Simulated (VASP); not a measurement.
A convergence study with VASP on CoSi₂ (space group no. 225 when undisturbed): a few settings are varied, all else stays as given below, so the limit is that of these other settings. One atom is moved off its site, so that forces are finite.

```
CoSi2
1.0
    0.00000     2.67196     2.67196
    2.67196     0.00000     2.67196
    2.67196     2.67196     0.00000
Co Si
1 2
Direct
  0.00936   0.00936   0.99064
  0.25000   0.25000   0.25000
  0.75000   0.75000   0.75000
```

The numbers are results of PBEsol GGA, VASP's PBE PAW potentials (set 64) (plane waves; VASP), not measurements. The last row used: 300 eV cut-off, 13×13×13 Γ-centred mesh, tetrahedra with Blöchl corrections, potentials Co Si.

```csv
setting,E (eV/atom),pressure (GPa),largest force (eV/Å),irreducible k-points
5×5×5 mesh,…,…,…,18
6×6×6 mesh,-6.9829,-3.46,0.605,30
7×7×7 mesh,-6.9875,-3.30,0.584,40
8×8×8 mesh,-6.9838,-3.42,0.588,59
10×10×10 mesh,-6.9851,-3.23,0.589,102
13×13×13 mesh,…,…,0.588,196
```

Problem. Some entries are withheld; supply them.

Solution. 
- 13×13×13 mesh, E (eV/atom): -6.9846
- 13×13×13 mesh, pressure (GPa): -3.24
- 5×5×5 mesh, E (eV/atom): -6.9902
- 5×5×5 mesh, pressure (GPa): -3.57
- 5×5×5 mesh, largest force (eV/Å): 0.597

Left out are rungs that failed or repeat a setting and relaxations that didn't move; long series are thinned to 24 rows.

The structure is a typed CoSi2 crystal (space group no. 225). The cell was not relaxed at this level, it is distorted from the ideal structure. The run is not spin-polarised, so no magnetic state was tried. The electron count is odd and the run is not spin-polarised, which forces a metal.
